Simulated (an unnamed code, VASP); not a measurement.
## Two plane-wave programs on RbNaAs

```
Rb As Na
1.0
     2.71001    4.69295    0.00006
    -2.70950    4.69265   -0.00001
     0.00019    0.00009    7.54585
Rb As Na
2 2 2
Direct
  0.00081 0.00043 0.32537
  0.00081 0.00043 0.82536
  0.33415 0.33376 0.57600
  0.66747 0.66709 0.07456
  0.66746 0.66711 0.57659
  0.33416 0.33376 0.07416
```

The cell was built by a generator and needn't be a form met in nature.

Alike in both runs: functional PBE; k mesh 8 × 8 × 3; occupations gaussian, width 0.161 eV; no spin polarisation.

The unnamed code relaxed the structure, and its values are those at the end. VASP's run is a single point on that final structure, the one shown.

```csv
,VASP,unnamed code
version,VASP 6.6.1,unnamed code
potentials or method,"VASP PAW PBE potentials, release 64 (Rb_sv, As, Na_pv)",PAW plane waves
plane-wave cutoff (eV),520,420
valence electrons in the cell,42,66
```

|  | VASP | unnamed code | unnamed code less VASP |
| --- | --- | --- | --- |
| gap on the k mesh at the Fermi level (eV) | none | none | - |
| pressure (GPa) | 0.0 | 0.0 | -0.03 |

A gap of «none» marks a metal or a gap that the smearing closes. The two sets of potentials don't hold the same shells in valence. The unnamed code warned: «displaced_walk_ended_near_start_symmetry».
